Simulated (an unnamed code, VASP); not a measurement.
**Cross-check of WS2 between VASP and the unnamed code**

One calculation is typed for both programs; each brings its own data sets. How far apart do they land? Of the first pair: The structure shown is the start of the unnamed-code relaxation below; VASP solves that cell, so the two are compared at the walk's first step.

Calculated with the unnamed code; plane waves, with VASP 6.6.1 beside it; r2SCAN with D3(BJ).

## (1) Set-up

It takes space group P6_3/mmc (No. 194, hexagonal). Conventional cell: a = 3.300 Å, b = 3.300 Å, c = 12.400 Å, α = 90.00°, β = 90.00°, γ = 120.00°. Nearest to S lie 3 W at 2.47 Å. W has 6 S at 2.47 Å nearest. Farther neighbours and most contacts between anions are not listed.

## (2) the unnamed code: relaxation, r2SCAN with D3(BJ)

The unnamed code runs on its default PAW (the set named soft_2) files.

The two programs are compared at the cell with which this relaxation starts, whose forces are those of its first step.

The input, input.yaml:

```yaml
crystal:
  lattice:
    - [3.3, 0.0, 0.0]
    - [-1.65, 2.8578838325, 0.0]
    - [0.0, 0.0, 12.4]
  atoms:
    - { symbol: S, position: [0.3333333333, 0.6666666667, 0.0] }
    - { symbol: W, position: [0.0, 0.0, 0.1266129032] }
    - { symbol: S, position: [0.3333333333, 0.6666666667, 0.2532258065] }
    - { symbol: S, position: [0.0, 0.0, 0.5] }
    - { symbol: W, position: [0.3333333333, 0.6666666667, 0.6266129032] }
    - { symbol: S, position: [0.0, 0.0, 0.7532258065] }
kpoints:
  mp_grid: { grid: [8, 8, 2] }
scf:
  occupations: { method: fixed }
  max_iter: 120
hamiltonian:
  xc: r2scan
  dispersion: d3bj
output: {}
relax:
  f_tol: 0.01
  max_steps: 40
  cell: { fix: [a, b, angles] }
```

Launch:

```bash
$ dft run input.yaml --threads 4 --pin off --max-ram 10240MiB --backend cpu --events-out ev --progress --plain --runs-dir out
```

Numbers of over 12 decimals in the logs are rounded to 6 here.

Log:

```text
Warning: the engine holds no damping parameters fitted to this dispersion correction and functional, so the run takes those fitted to r2scan beside the three-body term, which d3bj leaves out (hamiltonian.dispersion, under Limitations)
Engine: dft, x86_64-unknown-linux-gnu
Pseudopotentials: kind: paw
Pseudopotential: S, paw, valence charge 6, recommended cutoff 500 eV (meta_gga), S.paw
Pseudopotential: W, paw, valence charge 14, recommended cutoff 500 eV (meta_gga), W.paw
Functional definition: r2SCAN
  parameter k0 = 0.174
  parameter k1 = 0.065
  parameter a1 = 4.9479
  exchange = r2scan_x(k0 = k0, k1 = k1, a1 = a1)
  correlation = r2scan_c
Crystal: 6 atoms, lattice volume = 116.945 Å³
Basis set: ecut = 500 eV, 2925 PW (Γ), exchange–correlation on 100×100×384 points (64 copies of the dense FFT grid, shifted against one another)
Bands: 32, of which v1, the nominal top of the filled ones, is band 26 counted from 1 (25 counted from 0)
Symmetry: 24 space group operations
Space group: P63/mmc (ITA 194), of the structure as read, at distance tolerance 4.9e-5 Å
k-points: 20 of 128
Non-local potential: S, projectors of the file, l = 0: 2, l = 1: 2, l = 2: 2
Non-local potential: W, projectors of the file, l = 0: 3, l = 1: 2, l = 2: 2, l = 3: 1
PAW form: soft (Blöchl's): semilocal exchange-correlation on the pseudo side does not see the compensation charge
PAW frozen core: S, regenerated for the run's functional (the file was generated under x = pbe(κ = 0.804, μ = 0.219515), c = pbe(β = 0.066725))
PAW frozen core: W, regenerated for the run's functional (the file was generated under x = pbe(κ = 0.804, μ = 0.219515), c = pbe(β = 0.066725))
PAW one-centre angular grid: S, 302 points (default); XC on 160 Gauss nodes
PAW one-centre angular grid: W, 590 points (default); XC on 160 Gauss nodes
Initial density: superposition of atomic densities (neutral atoms: chi_scale 0, normalization atom), corrected by the library's trained network
Initial wavefunctions: pseudopotential atomic-orbital guess
Functional: x = r2scan, c = r2scan; τ floored in thin density (d = 2e-4 eV/Å³)
SCF iter   1: F=—  HF=-24423.908963 eV  |F-HF|=—  |Δ(HF+E_count)|=         —  Δρ=6.95e-3  dr2=3.00e-2  dr2_τ=1.21e-1  ethr=1.77e-3  ⟨swp⟩=5.0  Hψ=2547  notcnv=0  defer=56
preconditioner: auto → Resta (q_TF=auto, 2.384 Å⁻¹)  ε∞=7.1  [insulator: Δε(μ)=1.039 eV  Ē_g=8.335 eV  n_scr=26 (ndim 8)  ℏωp=20.6 eV  f_vac=0.026  ε∞_Penn≈7.1]
SCF iter   2: F=—  HF=-24424.021675 eV  |F-HF|=—  |Δ(HF+E_count)|=   1.13e-1  Δρ=4.21e-3  dr2=1.60e-2  dr2_τ=1.29e-3  ethr=5.77e-5  ⟨swp⟩=2.1  Hψ=1213  notcnv=0  defer=73
SCF iter   3: F=—  HF=-24424.025861 eV  |F-HF|=—  |Δ(HF+E_count)|=   4.19e-3  Δρ=2.16e-3  dr2=2.90e-3  dr2_τ=4.20e-4  ethr=3.08e-5  ⟨swp⟩=2.0  Hψ=859  notcnv=0  defer=78
SCF iter   4: F=—  HF=-24424.028155 eV  |F-HF|=—  |Δ(HF+E_count)|=   2.29e-3  Δρ=2.28e-4  dr2=6.89e-5  dr2_τ=1.06e-5  ethr=5.58e-6  ⟨swp⟩=2.0  Hψ=1015  notcnv=0  defer=78
SCF iter   5: F=—  HF=-24424.028187 eV  |F-HF|=—  |Δ(HF+E_count)|=   3.19e-5  Δρ=7.30e-5  dr2=1.23e-5  dr2_τ=2.73e-7  ethr=1.32e-7  ⟨swp⟩=2.4  Hψ=1007  notcnv=0  defer=60
SCF iter   6: F=—  HF=-24424.028191 eV  |F-HF|=—  |Δ(HF+E_count)|=   3.77e-6  Δρ=1.36e-5  dr2=4.02e-7  dr2_τ=1.41e-8  ethr=2.36e-8  ⟨swp⟩=2.0  Hψ=898  notcnv=0  defer=64
SCF iter   7: F=-24424.028191 eV  HF=-24424.028191 eV  |F-HF|=4.73e-9  |Δ(HF+E_count)|=   1.65e-7  Δρ=2.22e-6  dr2=4.89e-9  dr2_τ=3.99e-10  ethr=1.92e-10  ⟨swp⟩=5.0  Hψ=2427  notcnv=0
SCF 1 converged in 7 iterations: F = -24424.028191 eV  dr2 = 4.89e-9
  greatest PAW one-centre occupation: 0.999 electrons in one spin orbital (limit 2), on the W atom at site 4 (counted from 0), in its partial waves of l = 0
relax step   1: F+E_penalty+E_count = -24424.02819127 eV  Δ(F+E_penalty+E_count) = +0.000e0 eV  max|allowed force component| = 9.830e-1 eV/Å  Δτ_max = 0.0000 Å  P = -12.001 GPa  Ω = 116.945 Å³  fix = [a, b, alpha, beta, gamma]  reactions: a -13.779, b -13.779 GPa  (7 SCF iters, dr2 threshold 1.00e-7 eV, accepted)
[...]
relax step   3: F+E_penalty+E_count = -24424.13128510 eV  Δ(F+E_penalty+E_count) = -1.031e-1 eV  max|allowed force component| = 1.106e-1 eV/Å  Δτ_max = 0.0282 Å  P = -8.071 GPa  Ω = 115.582 Å³  energy of the carried Pulay correction = +3.551e-4 eV  fix = [a, b, alpha, beta, gamma]  reactions: a -11.631, b -11.631 GPa  (9 SCF iters, accepted)
[...]
relax step   4: F+E_penalty+E_count = -24424.13257832 eV  Δ(F+E_penalty+E_count) = -1.293e-3 eV  max|allowed force component| = 4.924e-3 eV/Å  Δτ_max = 0.0029 Å  P = -7.543 GPa  Ω = 115.361 Å³  energy of the carried Pulay correction = +4.132e-4 eV  fix = [a, b, alpha, beta, gamma]  reactions: a -11.335, b -11.335 GPa  (5 SCF iters, dr2 threshold 6.00e-7 eV, accepted)
[...]
relax step   5: F+E_penalty+E_count = -24424.13221825 eV  Δ(F+E_penalty+E_count) = +3.601e-4 eV  max|allowed force component| = 4.942e-3 eV/Å  Δτ_max = 0.0000 Å  P = -7.545 GPa  Ω = 115.361 Å³  fix = [a, b, alpha, beta, gamma]  reactions: a -11.335, b -11.335 GPa  stress off target by 3.59e-2 GPa on what of the cell is left free  SCF on the basis re-selected at this cell (its energy is not comparable with the rows above)  (5 SCF iters)
basis re-selected at this cell: Δ(F+E_penalty+E_count) = +3.601e-4 eV, ΔP = -0.001 GPa vs the last step (what re-selecting the basis moved, of the pressure what is left beyond the Pulay correction that the steps carried, after the strain that the cell walked since its last selection, with what the two solves' SCF thresholds leave and, on support functions, any second-order correction that the steps lacked; it is no measure of the basis error at this ecutwfc). The dense FFT grid was sized anew with the basis: this SCF ran on 25×25×90 points, the steps before it on 25×25×96, so part of this shift can come from that change (see relax.cell in the input reference). [rest of the remark cut]
SCF converged after 5 iterations
Free energy (F): -24424.132218 eV
Harris-Foulkes:  -24424.132218 eV  (|F-HF|=4.73e-11)
Internal energy: -24424.132218 eV  (E = F + TS)
E sigma→0 (E₀):  -24424.132218 eV
Fermi energy:    10.626234 eV
--- Per-component energies (eV) ---
  E_band       = -476.602510
  E_kinetic    = 1325.143887
  E_local      = -3582.629550  (includes V_loc(G=0)·N_el)
  E_nonlocal   = 115.408361
  E_hartree    = 1401.667569
  E_xc         = -863.476395
  E_vxc        = -895.420395  (∫ρ·V_xc dr)
  E_paw        = -19623.994009  (= ΣΔE_a)
  E_vpaw       = -286.781644  (= ΣTr[D̂ρ^β])
  E_aug_tail   = -0.000096  (compensation charges beyond the density's cutoff)
  E_vtau       = 44.341873  (kinetic-family band-sum trace: ∫τ·v_τ [+ j·A + Jᵃ·Aᵃ] dr)
  E_ewald      = -3193.514457
  E_disp       = -1.122563  (pairwise vdW)
  E_core_change = -1.614965  (= ΣΔE_core)
  E_smearing   = -0.000000  (= −TS)
  E_closure    = 0.000000  (closes the sum)
  Σ components = -24424.132218   (vs F -24424.132218, Δ=0.00e0)
--- Forces (eV/Å), atoms counted from 1 ---
  atom   1  S     -0.00000000    -0.00000000    -0.00494215
  atom   2  W     -0.00000000     0.00000000     0.00000000
  atom   3  S     -0.00000000    -0.00000000     0.00494215
  atom   4  S     -0.00000000     0.00000000    -0.00494215
  atom   5  W      0.00000000    -0.00000000     0.00000000
  atom   6  S     -0.00000000     0.00000000     0.00494215
  max |Σ_I F_I| component: 1.16e-17 eV/Å
--- Stress (GPa, compression-positive) ---
      -11.334964       0.000000       0.000000
        0.000000     -11.334964       0.000000
        0.000000       0.000000       0.035915
  P = ⅓ Tr σ = -7.5447 GPa (-75.447 kbar)
--- Relaxed structure (4 steps of the walk, 3 accepted, 1 SCFs on fresh bases) ---
  F+E_penalty+E_count = -24424.13221825 eV   max|allowed force component| = 4.942e-3 eV/Å   (the final SCF, on the basis selected at the relaxed cell)
  cell:  # Å, volume = 115.3607 Å³
    - [3.300000, 0, 0.0]
    - [-1.650000, 2.857884, 0.0]
    - [0.0, 0.0, 12.232055]
  atoms:
    - { symbol: S, position: [0.333333, 0.666667, 0.00251069] }
    - { symbol: W, position: [9.251858539620026e-18, -5.0885221963063406e-17, 0.126613] }
    - { symbol: S, position: [0.333333, 0.666667, 0.250715] }
    - { symbol: S, position: [9.251858539620026e-18, -5.0885221963063406e-17, 0.502511] }
    - { symbol: W, position: [0.333333, 0.666667, 0.626613] }
    - { symbol: S, position: [9.251858539620026e-18, -5.0885221963063406e-17, 0.750715] }
```

It took 16 s on 4 threads of AMD EPYC 7R43 (Zen 3), shared host; peak memory 0.78 GiB.

In the SCF lines HF is the Harris–Foulkes energy and dr2 the Hartree energy of the density residual, in eV; the loop may stop once dr2 is under the threshold and the program's other checks hold. Hψ counts applications of the Hamiltonian.

## (3) VASP: single point, r2SCAN with D3(BJ), start cell, pair 1

The same cell, functional and mesh now go to VASP, with its own data sets.

Lines of VASP's logs that name or quote its potential files are left out.

The input, INCAR:

```
SYSTEM = WS2
PREC = Accurate
ENCUT = 580
EDIFF = 1E-06
NELM = 120
ISMEAR = 0
SIGMA = 0.01
LREAL = .FALSE.
ALGO = Normal
METAGGA = R2SCAN
IVDW = 12
VDW_S6 = 1
VDW_S8 = 0.78981345
VDW_A1 = 0.49484001
VDW_A2 = 5.73083694
LASPH = .TRUE.
NBANDS = 24
LORBIT = 11
LWAVE = .FALSE.
LCHARG = .FALSE.
ISIF = 2
GGA_COMPAT = .FALSE.
EFERMI = MIDGAP
LMIXTAU = .TRUE.
KPAR = 2
```

The input, POSCAR:

```
WS2
1.0
    3.3000000000      0.0000000000      0.0000000000
   -1.6500000000      2.8578840000      0.0000000000
    0.0000000000      0.0000000000     12.4000000000
S W
4 2
Direct
    0.3333333333      0.6666666667      0.0000000000
    0.3333333333      0.6666666667      0.2532258065
    0.0000000000      0.0000000000      0.5000000000
    0.0000000000      0.0000000000      0.7532258065
    0.0000000000      0.0000000000      0.1266129032
    0.3333333333      0.6666666667      0.6266129032
```

The input, KPOINTS:

```
Automatic mesh
0
Gamma
8 8 2
0 0 0
```

The projector-augmented-wave data sets are S and W (PBE family, release 64).

Launch:

```bash
$ mpirun -np 2 vasp_std
```

Log:

```text
[banner, memory and clock lines left out]
running    2 mpi-ranks, on    1 nodes
 distrk:  each k-point on    1 cores,    2 groups
 distr:  one band on    1 cores,    1 groups

 POSCAR found type information on POSCAR S W
 POSCAR found :  2 types and       6 ions
|                                                                             |
|               ----> ADVICE to this user running VASP <----                  |
|                                                                             |
|     You enforced a specific xc type in the INCAR file but a different       |
|     [... a line on the potential file left out ...]
|     I HOPE YOU KNOW WHAT YOU ARE DOING!                                     |
|                                                                             |

 LDA part: xc-table for (None), standard interpolation
 POSCAR, INCAR and KPOINTS ok, starting setup
 FFT: planning ... GRIDC
 FFT: planning ... GRID_SOFT
 FFT: planning ... GRID
 WAVECAR not read
 entering main loop
       N       E                     dE             d eps       ncg     rms          rms(c)
DAV:   1     0.102252273143E+03    0.10225E+03   -0.17515E+04   960   0.148E+03
DAV:   2    -0.129833157136E+03   -0.23209E+03   -0.22339E+03  1304   0.297E+02
DAV:   3    -0.147014488534E+03   -0.17181E+02   -0.17063E+02  1320   0.750E+01
DAV:   4    -0.147415595172E+03   -0.40111E+00   -0.40017E+00  1320   0.127E+01
DAV:   5    -0.147426529687E+03   -0.10935E-01   -0.10928E-01  1328   0.193E+00    0.311E+01
DAV:   6    -0.145300171900E+03    0.21264E+01   -0.16850E+01  1360   0.200E+01    0.172E+01
DAV:   7    -0.141841570878E+03    0.34586E+01   -0.49487E+00  1336   0.137E+01    0.972E+00
DAV:   8    -0.140572693228E+03    0.12689E+01   -0.95941E-01  1344   0.632E+00    0.705E-01
DAV:   9    -0.139974993918E+03    0.59770E+00   -0.21067E-01  1312   0.301E+00    0.587E-01
DAV:  10    -0.139583267725E+03    0.39173E+00   -0.19244E-01  1080   0.373E+00    0.453E-01
DAV:  11    -0.139596388731E+03   -0.13121E-01   -0.92042E-03  1320   0.725E-01    0.474E-01
DAV:  12    -0.139926772404E+03   -0.33038E+00   -0.14025E-01  1032   0.326E+00    0.220E-01
DAV:  13    -0.139928912688E+03   -0.21403E-02   -0.29748E-03  1360   0.405E-01    0.149E-01
DAV:  14    -0.139925483739E+03    0.34289E-02   -0.20139E-03  1144   0.322E-01    0.227E-01
DAV:  15    -0.139928158034E+03   -0.26743E-02   -0.26021E-03  1200   0.276E-01    0.159E-01
DAV:  16    -0.139929831526E+03   -0.16735E-02   -0.14315E-03  1088   0.346E-01    0.201E-01
DAV:  17    -0.139929827546E+03    0.39795E-05   -0.12378E-04  1256   0.726E-02    0.165E-01
DAV:  18    -0.139929745138E+03    0.82408E-04   -0.10878E-04  1304   0.623E-02    0.118E-01
DAV:  19    -0.139929714348E+03    0.30790E-04   -0.25019E-04  1224   0.942E-02    0.370E-02
DAV:  20    -0.139929728500E+03   -0.14152E-04   -0.44678E-05  1272   0.441E-02    0.123E-02
DAV:  21    -0.139929732327E+03   -0.38272E-05   -0.17326E-06   912   0.856E-03    0.112E-02
DAV:  22    -0.139929734470E+03   -0.21429E-05   -0.10995E-06   744   0.749E-03    0.102E-02
DAV:  23    -0.139929737330E+03   -0.28604E-05   -0.10645E-06   720   0.889E-03    0.592E-03
DAV:  24    -0.139929737011E+03    0.31964E-06   -0.68417E-07   664   0.629E-03
   1 F= -.14103638E+03 E0= -.14103638E+03  d E =0.000000E+00
```

Hardware: 2 MPI ranks of Intel Xeon Platinum 8488C (Sapphire Rapids), shared host.

Parts of OUTCAR (step 3):

```text
ion  position               nearest neighbor table
   1  0.333  0.667  0.000-   5 2.47   5 2.47   5 2.47
   2  0.333  0.667  0.253-   5 2.47   5 2.47   5 2.47
   3  0.000  0.000  0.500-   6 2.47   6 2.47   6 2.47
   4  0.000  0.000  0.753-   6 2.47   6 2.47   6 2.47
   5  0.000  0.000  0.127-   1 2.47   1 2.47   2 2.47   2 2.47   1 2.47   2 2.47
   6  0.333  0.667  0.627-   3 2.47   3 2.47   4 2.47   4 2.47   3 2.47   4 2.47

  LATTYP: Found a hexagonal cell.
 ALAT       =     3.3000000000
 C/A-ratio  =     3.7575757576

 Subroutine GETGRP returns: Found 24 space group operations
 (whereof  6 operations were pure point group operations)

The static configuration has the point symmetry C_3v.
 The point group associated with its full space group is D_6h.

 Found     20 irreducible k-points:

   k-points           NKPTS =     20   k-points in BZ     NKDIM =     20   number of bands    NBANDS=     24

   dimension x,y,z NGX =    28 NGY =   28 NGZ =   98
   dimension x,y,z NGXF=    56 NGYF=   56 NGZF=  196

   ENCUT  =  580.0 eV  42.63 Ry    6.53 a.u.   6.48  6.48 24.35*2*pi/ulx,y,z

   NELECT =      36.0000    total number of electrons

 k-points in reciprocal lattice and weights: Automatic mesh
   0.00000000  0.00000000  0.00000000       0.008
   0.12500000  0.00000000  0.00000000       0.047
   0.25000000  0.00000000  0.00000000       0.047
   0.37500000  0.00000000  0.00000000       0.047
   0.50000000  0.00000000  0.00000000       0.023
   0.12500000  0.12500000  0.00000000       0.047
   0.25000000  0.12500000  0.00000000       0.094
   0.37500000  0.12500000  0.00000000       0.094
   0.25000000  0.25000000  0.00000000       0.047
[...]
0.25000000  0.25000000  0.50000000       0.047
   0.37500000  0.25000000  0.50000000       0.047

 average (electrostatic) potential at core
       1 -89.7527       2 -89.7527       3 -89.7527       4 -89.7527       5 -47.0073
       6 -47.0073

 E-fermi :   5.8391

 k-point     1 :       0.0000    0.0000    0.0000
  band No.  band energies     occupation
    ...
     14       2.7740      2.00000
     15       2.7740      2.00000
     16       3.9090      2.00000
     17       4.4347      2.00000
     18       5.3204      2.00000
     19       7.3313      0.00000
     20       7.3313      0.00000
     21       7.3456      0.00000
     22       7.3456      0.00000
     23       7.3853      0.00000
    ...

 k-point     2 :       0.1250    0.0000    0.0000
  band No.  band energies     occupation
    ...
     14       2.4498      2.00000
     15       2.8876      2.00000
     16       3.9106      2.00000
     17       4.3608      2.00000
     18       4.7975      2.00000
     19       7.0624      0.00000
     20       7.1816      0.00000
     21       7.2092      0.00000
     22       7.3872      0.00000
     23       7.3967      0.00000
    ...

 k-point     3 :       0.2500    0.0000    0.0000
  band No.  band energies     occupation
    ...
     14       2.3618      2.00000
     15       2.6918      2.00000
     16       3.4129      2.00000
     17       3.7949      2.00000
     18       3.9356      2.00000
     19       6.7285      0.00000
     20       6.8949      0.00000
     21       7.1038      0.00000
     22       7.4920      0.00000
     23       7.5000      0.00000
    ...

 Edisp (eV)   -1.10665

  Total     -10.62390   -10.62391    -6.71561     0.00000     0.00000     0.00000
  in kB    -145.55077  -145.55078   -92.00595     0.00000     0.00000     0.00000
  external pressure =     -127.70 kB  Pullay stress =        0.00 kB

  energy-cutoff  :      580.00
  volume of cell :      116.94
      direct lattice vectors                 reciprocal lattice vectors
     3.300000000  0.000000000  0.000000000     0.303030303  0.174954617  0.000000000
    -1.650000000  2.857884000  0.000000000     0.000000000  0.349909234  0.000000000
     0.000000000  0.000000000 12.400000000     0.000000000  0.000000000  0.080645161

 POSITION                                       TOTAL-FORCE (eV/Angst)
 -----------------------------------------------------------------------------------
     -0.00000      1.90526      0.00000        -0.000000      0.000000      1.063904
     -0.00000      1.90526      3.14000        -0.000000      0.000000     -1.063904
      0.00000      0.00000      6.20000         0.000000     -0.000000      1.063904
      0.00000      0.00000      9.34000         0.000000     -0.000000     -1.063904
      0.00000      0.00000      1.57000        -0.000000      0.000000     -0.000000
     -0.00000      1.90526      7.77000         0.000000     -0.000000     -0.000000
 -----------------------------------------------------------------------------------
    total drift:                                0.000000     -0.000000      0.000003

  FREE ENERGIE OF THE ION-ELECTRON SYSTEM (eV)
  ---------------------------------------------------
  free  energy   TOTEN  =      -141.0363835750 eV

  energy  without entropy=     -141.0363835750  energy(sigma->0) =     -141.03638357

 total charge
# of ion       s       p       d       tot
------------------------------------------
    1        1.350   2.344   0.000   3.694
    2        1.350   2.344   0.000   3.694
    3        1.350   2.344   0.000   3.694
    4        1.350   2.344   0.000   3.694
    5        0.502   0.621   4.059   5.182
    6        0.502   0.621   4.059   5.182
--------------------------------------------------
tot          6.405  10.618   8.117  25.140

[... 3 further parts left out ...]
```

This run has no spin polarisation, so a moment on W, if there is one, isn't seen. The data set W keeps the semicore shell frozen, which is cheaper and a little less accurate.

(Part 1 of 2 ends here.)

[Lines on the potential files, build, host, timing and source positions are cut from VASP's logs without a mark.]

[Logs are printed without paths, hosts, clocks, repeated set-up lines and the standing remarks that a program may print on its own settings, such as how far it seeks lower states.]

[Hosts, paths, dates, database ids (printed as entryN), source tags and the programs' standing remarks are cut or masked in the printed files.]

[VASP runs that did not converge can be left out without a line of their own.]
